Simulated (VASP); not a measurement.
**SiC (Moissanite) with PBE + D3(BJ): from relaxation to properties**

Wanted: the relaxed cell of SiC (Moissanite) and its properties. The steps: full relaxation (PBE + D3(BJ)), density, ELF and potential (PBE + D3(BJ)), bands along the symmetry lines (PBE + D3(BJ)), density of states (PBE + D3(BJ)), independent-particle dielectric function (PBE + D3(BJ)) and electric field gradients (PBE + D3(BJ)). The start is a cell from a database of measured crystal structures.

Program: VASP 6.6.1. Level of theory: PBE with D3(BJ); plane waves and PAW (Si, C). Results are calculated unless marked as measured.

Most raw output is cut from this account.

## (1) The structure

Before any relaxation, the start is as follows. The structure is hexagonal, space group P6_3mc (No. 186). The conventional cell has a = 3.076 Å, b = 3.076 Å, c = 5.048 Å, α = 90.00°, β = 90.00°, γ = 120.00°. Nearest to Si lie 4 C at 1.87 to 1.94 Å. Nearest to C lie 4 Si at 1.87 to 1.94 Å. Farther neighbours are not listed.

Structure file:

```cif
data_structure
_symmetry_space_group_name_H-M 'P 1'
_symmetry_Int_Tables_number 1
_cell_length_a 3.0760
_cell_length_b 3.0760
_cell_length_c 5.0480
_cell_angle_alpha 90.000
_cell_angle_beta 90.000
_cell_angle_gamma 120.000
_cell_volume 41.36
loop_
_atom_site_label
_atom_site_type_symbol
_atom_site_fract_x
_atom_site_fract_y
_atom_site_fract_z
_atom_site_occupancy
Si1 Si 0.33333 0.66667 0.00000 1
Si2 Si 0.66667 0.33333 0.50000 1
C3 C 0.33333 0.66667 0.38500 1
C4 C 0.66667 0.33333 0.88500 1
```

## (2) Full relaxation (PBE + D3(BJ))

The start need not lie at this functional's minimum. ISIF = 3 frees volume, shape and positions, and EDIFFG sets the threshold on forces and stress at which the search stops. PBE, the usual starting point, adds the gradient of the density. A dispersion term adds the long-range attraction that semilocal functionals lack. D3 with Becke-Johnson damping keeps a finite attraction at short range.

INCAR reads:

```
SYSTEM = SiC
PREC = Accurate
ENCUT = 520
EDIFF = 1E-06
NELM = 100
ISMEAR = 0
SIGMA = 0.05
LREAL = .FALSE.
ALGO = Normal
GGA = PE
IVDW = 12
NBANDS = 14
LORBIT = 11
LWAVE = .FALSE.
LCHARG = .FALSE.
KPAR = 4
IBRION = 2
NSW = 60
ISIF = 3
EDIFFG = -0.01
```

POSCAR reads:

```
SiC
1.0
    3.0760000000      0.0000000000      0.0000000000
   -1.5380000000      2.6638941420      0.0000000000
    0.0000000000      0.0000000000      5.0480000000
Si C
2 2
Direct
    0.3333333333      0.6666666667      0.0000000000
    0.6666666667      0.3333333333      0.5000000000
    0.3333333333      0.6666666667      0.3850000000
    0.6666666667      0.3333333333      0.8850000000
```

KPOINTS reads:

```
Automatic mesh
0
Gamma
10 10 5
0 0 0
```

PAW data sets: Si and C (PBE family, release 64).

Launch:

```sh
$ mpirun -np 4 vasp_std
```

The job ended after 21 s (4 MPI ranks of Intel Xeon Platinum 8175M at 2.50GHz (Skylake/Cascade Lake), shared host; peak memory 0.68 GiB; 80 s of CPU time).

The gap is read on the k-mesh alone, so it is an upper bound where the band edges lie off the mesh, and a coarse mesh can show a gap where there is none. The run keeps the 12 symmetry operations of its start, so it cannot find a distortion of lower symmetry.

The steps of the relaxation:

```
step  energy less that of the first step (eV)  largest force (eV/Å)  pressure (GPa)  volume (Å³)
   1                                   0.0000                0.7524           -1.04        41.36
   2                                  -0.0038                0.6990            1.10        40.96
   3                                  -0.0343                0.0666           -0.20        41.15
   4                                  -0.0371                0.0048            0.31        41.06
   5                                  -0.0372                0.0060            0.23        41.07
   6                                  -0.0372                0.0046           -0.18        41.15
   7                                  -0.0372                0.0000            0.00        41.12
```

```
conventional cell, symmetrised  before  after  change
                         a (Å)   3.076  3.070  -0.2 %
                         b (Å)   3.076  3.070  -0.2 %
                         c (Å)   5.048  5.038  -0.2 %
              volume (Å³/atom)   10.34  10.28  -0.6 %
```

The atoms that moved most (Å, as changes of fractional coordinates times the final cell):

```
atom     dx     dy      dz  length
 Si1  0.000  0.000   0.023   0.023
  C3  0.000  0.000  -0.023   0.023
  C4  0.000  0.000  -0.023   0.023
 Si2  0.000  0.000   0.023   0.023
```

Final coordinates:

```cif
data_structure
_symmetry_space_group_name_H-M 'P 1'
_symmetry_Int_Tables_number 1
_cell_length_a 3.0698
_cell_length_b 3.0698
_cell_length_c 5.0378
_cell_angle_alpha 90.000
_cell_angle_beta 90.000
_cell_angle_gamma 120.000
_cell_volume 41.12
loop_
_atom_site_label
_atom_site_type_symbol
_atom_site_fract_x
_atom_site_fract_y
_atom_site_fract_z
_atom_site_occupancy
Si1 Si 0.33333 0.66667 0.00460 1
Si2 Si 0.66667 0.33333 0.50460 1
C3 C 0.33333 0.66667 0.38040 1
C4 C 0.66667 0.33333 0.88040 1
```

This step gave:

| Quantity | Value |
| --- | --- |
| electrons | 16 |
| bands | 14 |
| irreducible k-points | 42 |
| symmetry operations | 12 |
| free energy (TOTEN) | -31.31 eV |
| Fermi energy | 8.602 eV |
| pressure | -9.25e-4 GPa |
| metallic, judged on the points sampled | no |
| valence top at k | 0, 0, 0 |
| conduction bottom at k | 0.3, 0.3, 0 |
| least direct gap at k | 0.5, 0, 0 |
| SCF cycles over all ionic steps | 45 |
| gap on the k-mesh | 2.420 eV |
| least direct gap on the k-mesh | 3.982 eV |

It ends with forces under 0.001 eV/Å and a pressure of 0.00 GPa. The volume lies -0.6 % from that of the database's start, part of which can be the thermal and zero-point expansion of its experiment.

## (3) Density, ELF and potential (PBE + D3(BJ))

A single point on the relaxed cell gives a clean self-consistent state, with density, ELF and potential written out.

INCAR, as its differences from that of step 2:

```diff
@@ -14,7 +14,5 @@
 LWAVE = .FALSE.
-LCHARG = .FALSE.
-KPAR = 4
-IBRION = 2
-NSW = 60
-ISIF = 3
-EDIFFG = -0.01
+LCHARG = .TRUE.
+ISIF = 2
+LELF = .TRUE.
+LVHAR = .TRUE.
```

POSCAR reads:

```
SiC
1.0
    3.0698443161      0.0000000000      0.0000000000
   -1.5349221581      2.6585631634      0.0000000000
    0.0000000000      0.0000000000      5.0377842446
Si C
2 2
Direct
    0.3333333333      0.6666666667      0.0046024370
    0.6666666667      0.3333333333      0.5046024370
    0.3333333333      0.6666666667      0.3803975630
    0.6666666667      0.3333333333      0.8803975630
```

KPOINTS is that of step 2.

Launch:

```sh
$ mpirun -np 4 vasp_std
```

Run time: 7.4 s. Hardware: 4 MPI ranks; peak memory 0.51 GiB; 27 s of CPU time.

This step gave:

* SCF cycles: 13
* bands: 16
* Fermi energy: 8.533 eV
* pressure: 0.002065 GPa

Valence electrons inside each PAW sphere by angular momentum. Sphere charges, by row:

| atom | s (e) | p (e) | d (e) | tot (e) |
| --- | --- | --- | --- | --- |
| Si1 | 0.709 | 0.972 | 0 | 1.681 |
| Si2 | 0.709 | 0.972 | 0 | 1.681 |
| C3 | 0.838 | 1.717 | 0 | 2.555 |
| C4 | 0.838 | 1.717 | 0 | 2.555 |

ELF in the ac plane at fractional y = 0.333, with atoms of Si and C within 0.2 Å of it. It is the smooth field of the valence electrons, not physical close to the nuclei.

Ten even steps from '_' (0.01) to '@' (0.93):
```
%%**====++%%@@@@%%##++==**%%@@@@
%%**====**%%@@@@%%++....--##%%@@
%%**==--++##%%%%##--____..**%%%%
##++--::==**##%%##==..__::**%%%%
++--::..--++######**++++**######
==::......==**##%%%%%%%%%%%%##**
--..____..::++##%%@@@@@@@@@@##++
::..______::==**%%@@@@@@@@@@##++
::..____....--++##@@@@@@@@%%**==
::::....::::--==++**%%%%##++==--
====------====--::::----::::--==
****++++******==::..______..==**
%%####**######**==..______--**##
%%%%######%%%%##++::____..==##%%
%%%%######%%%%%%**--....::++##%%
%%##########%%##**==::..--++##%%
##********####**++==::::--++**##
++**********++++==--::::::--==++
==++++++++====--::........::::--
--==++++==--::....________....::
::--======--::..____________....
::--------::::......______......
::::::::::::::::::::::::::::::::
==--::::--====++++++++++++++++++
**==--::==**##########**########
%%**==--++##%%%%%%########%%%%%%
```
Columns run along a (3.1 Å), rows up along c (5.0 Å). Atoms in or near the plane, at fractional coordinates: Si at (0.67, 0.50), C at (0.67, 0.88).

Electrostatic potential energy in the ac plane at fractional y = 0.333, with atoms of Si and C within 0.2 Å of it. With pseudopotentials it is smooth inside the atoms' cores, unlike the true potential.

Values in eV, 22 rows by 16 columns, each cell a mean:
```
 -5  -7  -9 -10  -8  -6  -5  -6 -17 -37 -44 -44 -41 -23  -7  -4
 -4  -4  -6  -6  -5  -4  -4  -8 -32 -45 -26 -21 -42 -40 -13  -4
 -2  -2  -3  -3  -2  -2  -3  -9 -34 -43 -18 -12 -38 -42 -15  -3
  0   0   0   0   0   0  -1  -5 -23 -42 -39 -37 -44 -31  -9  -2
  1   2   1   1   1   1   0  -2  -8 -21 -31 -32 -25 -12  -3   0
  2   2   2   2   2   2   1  -1  -3  -6  -9  -9  -7  -4  -2   0
  1   2   2   2   2   1  -1  -3  -5  -9 -11 -12  -9  -6  -4  -1
 -1   1   2   2   1   0  -3  -7 -14 -25 -33 -35 -28 -18  -9  -4
 -3   0   1   1   0  -2  -6 -15 -35 -55 -68 -69 -60 -42 -21  -8
 -5  -1   1   1   0  -4  -9 -26 -54 -77 -82 -82 -79 -63 -35 -12
 -5  -2   0   0  -1  -4 -10 -31 -62 -82 -82 -82 -82 -72 -41 -15
 -5  -2  -1  -1  -1  -4  -8 -25 -53 -79 -81 -81 -80 -62 -33 -12
 -4  -2  -2  -2  -2  -3  -6 -14 -33 -53 -67 -69 -59 -40 -19  -7
 -2  -1  -1  -2  -1  -2  -3  -6 -14 -25 -33 -34 -28 -17  -8  -4
  0   0   0  -1   0   0  -1  -3  -5  -8 -11 -11  -9  -6  -3  -1
  1   1   1   1   1   1   1   0  -1  -2  -3  -3  -3  -1   0   1
  2   1   1   1   1   1   2   1   1   1   0   0   1   1   1   2
  1   0  -1  -1   0   0   1   1   2   2   2   2   2   2   2   1
 -1  -3  -4  -4  -3  -2   0   1   2   2   2   2   2   2   1   0
 -3  -5  -7  -7  -6  -4  -2   0   1   1   1   1   1   1   0  -1
 -5  -7 -10 -11  -9  -6  -3  -2  -1  -1  -2  -2  -2  -1  -1  -2
 -5  -8 -11 -12 -10  -7  -4  -3  -4  -9 -16 -18 -12  -5  -3  -3
```
Columns run along a (3.1 Å; values clipped at the 3rd and 97th percentile), rows up along c (5.0 Å). Atoms in or near the plane, at fractional coordinates: Si at (0.67, 0.50), C at (0.67, 0.88).

Valence density in the ac plane at fractional y = 0.333, with atoms of Si and C within 0.2 Å of it. It is the smooth field of the valence electrons, not physical close to the nuclei.

Values in e/Å³, 22 rows by 16 columns, each cell a mean:
```
 0.5  0.4  0.3  0.3  0.4  0.5  0.6  0.9  1.2  1.5  1.6  1.6  1.5  1.3  1.0  0.7
 0.5  0.4  0.3  0.3  0.4  0.5  0.7  1.0  1.4  1.7  1.6  1.6  1.7  1.6  1.1  0.8
 0.5  0.3  0.3  0.3  0.3  0.4  0.6  0.9  1.4  1.7  1.6  1.5  1.7  1.5  1.1  0.7
 0.4  0.3  0.2  0.2  0.2  0.3  0.5  0.8  1.2  1.6  1.7  1.7  1.6  1.3  0.9  0.6
 0.3  0.2  0.1  0.1  0.2  0.2  0.4  0.6  0.9  1.2  1.5  1.5  1.3  1.0  0.7  0.4
 0.2  0.1  0.1  0.1  0.1  0.2  0.3  0.4  0.6  0.9  1.1  1.1  1.0  0.7  0.5  0.3
 0.2  0.1  0.1  0.1  0.1  0.2  0.2  0.4  0.5  0.7  0.8  0.8  0.7  0.6  0.4  0.3
 0.2  0.1  0.1  0.1  0.1  0.2  0.2  0.3  0.4  0.5  0.6  0.6  0.6  0.5  0.4  0.3
 0.2  0.2  0.2  0.2  0.2  0.2  0.3  0.3  0.3  0.3  0.3  0.3  0.3  0.3  0.3  0.3
 0.3  0.3  0.3  0.3  0.3  0.3  0.3  0.4  0.3  0.2  0.0  0.0  0.1  0.2  0.3  0.4
 0.4  0.4  0.4  0.4  0.4  0.4  0.5  0.4  0.3  0.1 -0.1 -0.1  0.0  0.2  0.4  0.5
 0.5  0.5  0.5  0.5  0.5  0.5  0.5  0.5  0.4  0.2  0.0  0.0  0.1  0.3  0.5  0.5
 0.5  0.5  0.5  0.5  0.5  0.5  0.5  0.5  0.4  0.3  0.2  0.2  0.3  0.4  0.5  0.5
 0.5  0.5  0.5  0.5  0.5  0.5  0.5  0.4  0.4  0.3  0.3  0.3  0.3  0.4  0.4  0.4
 0.4  0.4  0.4  0.4  0.4  0.4  0.4  0.3  0.3  0.3  0.2  0.2  0.2  0.3  0.3  0.3
 0.3  0.3  0.3  0.3  0.3  0.3  0.3  0.2  0.2  0.2  0.2  0.2  0.2  0.2  0.2  0.2
 0.2  0.2  0.3  0.3  0.2  0.2  0.2  0.2  0.1  0.1  0.1  0.1  0.1  0.1  0.1  0.2
 0.2  0.2  0.2  0.2  0.2  0.2  0.2  0.1  0.1  0.1  0.1  0.1  0.1  0.1  0.1  0.2
 0.2  0.2  0.2  0.2  0.2  0.2  0.2  0.2  0.2  0.2  0.2  0.2  0.2  0.2  0.2  0.2
 0.2  0.2  0.2  0.2  0.2  0.2  0.2  0.3  0.3  0.3  0.3  0.3  0.3  0.3  0.3  0.2
 0.3  0.3  0.2  0.2  0.3  0.3  0.4  0.4  0.5  0.5  0.5  0.5  0.5  0.5  0.4  0.4
 0.4  0.3  0.3  0.3  0.3  0.4  0.5  0.6  0.8  0.9  1.0  1.0  0.9  0.8  0.7  0.5
```
Columns run along a (3.1 Å), rows up along c (5.0 Å). Atoms in or near the plane, at fractional coordinates: Si at (0.67, 0.50), C at (0.67, 0.88).

In this run the pressure is 0.00 GPa, small enough to go on; single stress components reach 0.00 GPa.

## (4) Bands along the symmetry lines (PBE + D3(BJ))

Levels along the symmetry lines show where the bands peak and cross; KPOINTS_OPT computes them in the converged potential.

INCAR reads:

```
SYSTEM = SiC
PREC = Accurate
ENCUT = 520
EDIFF = 1E-06
NELM = 100
ISMEAR = 0
SIGMA = 0.05
LREAL = .FALSE.
ALGO = Normal
GGA = PE
IVDW = 12
NBANDS = 22
LORBIT = 11
LWAVE = .FALSE.
LCHARG = .FALSE.
KPAR = 4
```

POSCAR is that of step 3.

KPOINTS is that of step 3.

KPOINTS_OPT reads:

```
Line mode
16
Line-mode
Reciprocal
  0.00000000   0.00000000   0.00000000 GAMMA
  0.50000000   0.00000000   0.00000000 M

  0.50000000   0.00000000   0.00000000 M
  0.33333333   0.33333333   0.00000000 K

  0.33333333   0.33333333   0.00000000 K
  0.00000000   0.00000000   0.00000000 GAMMA

  0.00000000   0.00000000   0.00000000 GAMMA
  0.00000000   0.00000000   0.50000000 A

  0.00000000   0.00000000   0.50000000 A
  0.50000000   0.00000000   0.50000000 L

  0.50000000   0.00000000   0.50000000 L
  0.33333333   0.33333333   0.50000000 H

  0.33333333   0.33333333   0.50000000 H
  0.00000000   0.00000000   0.50000000 A

  0.50000000   0.00000000   0.50000000 L
  0.50000000   0.00000000   0.00000000 M

  0.33333333   0.33333333   0.00000000 K
  0.33333333   0.33333333   0.50000000 H
```

Launch:

```sh
$ mpirun -np 4 vasp_std
```

The job ended after 17 s (4 MPI ranks; peak memory 0.77 GiB; 65 s of CPU time).

This step gave:

```yaml
scf_cycles: 12
bands: 22
fermi_energy: 8.605 eV
pressure: -0.001413 GPa
least_gap_on_mesh_and_path: 2.263 eV
least_direct_gap_on_mesh_and_path: 3.982 eV
conduction_bottom_at_k: 0.3333, 0.3333, 0
```

Electronic bands along the path, in eV, zero at the valence-band top; v1 is the highest filled band, c1 the lowest empty one:

```csv
point,v4,v3,v2,v1,c1,c2,c3,c4
Γ,-1.32,-0.11,0.00,0.00,4.85,6.27,6.70,6.70
0.53 of the way,-3.25,-2.63,-1.16,-0.67,3.92,5.63,7.34,7.66
M,-5.45,-3.33,-3.30,-1.20,2.79,4.23,6.93,7.15
0.53 of the way,-5.46,-4.73,-3.40,-2.68,3.09,5.42,7.80,8.69
K,-6.26,-4.06,-4.06,-3.85,2.26,8.19,8.88,8.88
0.47 of the way,-4.44,-3.07,-1.64,-1.42,4.81,5.91,7.12,7.27
Γ,-1.32,-0.11,0.00,0.00,4.85,6.27,6.70,6.70
0.47 of the way,-1.17,-1.17,-0.20,-0.20,5.10,6.80,6.80,7.13
A,-0.71,-0.71,-0.71,-0.71,5.95,5.95,7.38,7.38
0.53 of the way,-2.96,-2.96,-1.80,-1.80,4.36,4.36,7.22,7.22
L,-2.45,-2.45,-2.34,-2.34,3.30,3.30,5.28,5.28
0.53 of the way,-4.41,-4.41,-1.90,-1.90,4.37,4.37,6.46,6.46
H,-5.67,-5.67,-1.74,-1.74,5.10,5.10,6.03,6.03
0.47 of the way,-3.18,-3.18,-2.52,-2.52,5.12,5.12,7.54,7.54
A,-0.71,-0.71,-0.71,-0.71,5.95,5.95,7.38,7.38
jump to L,-2.45,-2.45,-2.34,-2.34,3.30,3.30,5.28,5.28
0.47 of the way,-4.02,-3.07,-2.27,-1.68,3.15,3.21,6.56,6.86
M,-5.45,-3.33,-3.30,-1.20,2.79,4.23,6.93,7.15
jump to K,-6.26,-4.06,-4.06,-3.85,2.26,8.19,8.88,8.88
0.53 of the way,-6.45,-4.61,-2.71,-2.71,3.64,6.44,6.44,7.79
H,-5.67,-5.67,-1.74,-1.74,5.10,5.10,6.03,6.03
```

Of the projections kept (Si, C), the largest for each band there, as a share of the weight inside these atoms' spheres; weight between the spheres isn't counted:

| point | v4 | v3 | v2 | v1 | c1 | c2 | c3 | c4 |
| --- | --- | --- | --- | --- | --- | --- | --- | --- |
| Γ | C 0.72 | C 0.88 | C 0.91 | C 0.91 | Si 0.59 | C 0.67 | Si 1.00 | Si 1.00 |
| M | Si 0.51 | C 0.58 | C 0.58 | C 0.72 | Si 0.81 | C 0.81 | Si 0.50 | Si 0.91 |
| K | Si 0.57 | C 0.56 | C 0.56 | C 0.61 | Si 0.76 | C 1.00 | C 0.80 | C 0.80 |
| Γ | C 0.72 | C 0.88 | C 0.91 | C 0.91 | Si 0.59 | C 0.67 | Si 1.00 | Si 1.00 |
| A | C 0.79 | C 0.79 | C 0.79 | C 0.79 | Si 0.65 | Si 0.65 | Si 0.93 | Si 0.93 |
| L | C 0.63 | C 0.63 | C 0.67 | C 0.67 | Si 0.59 | Si 0.59 | Si 0.84 | Si 0.84 |

The path lowers the gap by 0.16 eV against the mesh alone, so a band edge lies off the mesh.

On this path the gap is indirect, 2.26 eV, with the valence top at Γ and the conduction bottom at K. The least direct gap is 3.98 eV.

## (5) Density of states (PBE + D3(BJ))

A density of states needs more k-points than a total energy, and tetrahedra (ISMEAR = -5) or a smearing that fits the mesh; LORBIT projects the states on the PAW spheres. The mesh is finer than in the run before.

INCAR, as its differences from that of step 4:

```diff
@@ -5,3 +5,3 @@
 NELM = 100
-ISMEAR = 0
+ISMEAR = -5
 SIGMA = 0.05
@@ -16 +16,2 @@
 KPAR = 4
+NEDOS = 2001
```

POSCAR is that of step 4.

KPOINTS reads:

```
Automatic mesh
0
Gamma
15 15 8
0 0 0
```

Launch:

```sh
$ mpirun -np 4 vasp_std
```

It took 19 s on 4 MPI ranks; peak memory 0.93 GiB; 75 s of CPU time.

This step gave:

* irreducible k-points: 135
* Fermi energy: 8.345 eV
* pressure: -0.001616 GPa
* least direct gap at k: 0.4667, 0, 0
* gap on the k-mesh: 2.263 eV
* least direct gap on the k-mesh: 3.995 eV

[end of part 1 of 2]

[Lines on the potential files, build, host, timing and source positions are cut from VASP's logs without a mark.]

[Logs are printed without paths, hosts, clocks, repeated set-up lines and the standing remarks that a program may print on its own settings, such as how far it seeks lower states.]

[Hosts, paths, dates, database ids (printed as entryN), source tags and the programs' standing remarks are cut or masked in the printed files.]

[A measured line is paired with the nearest computed mode of its activity, which favours agreement.]

[In band tables of VASP the shares of atoms and orbitals are scaled to a sum of 1 inside the atoms' spheres.]
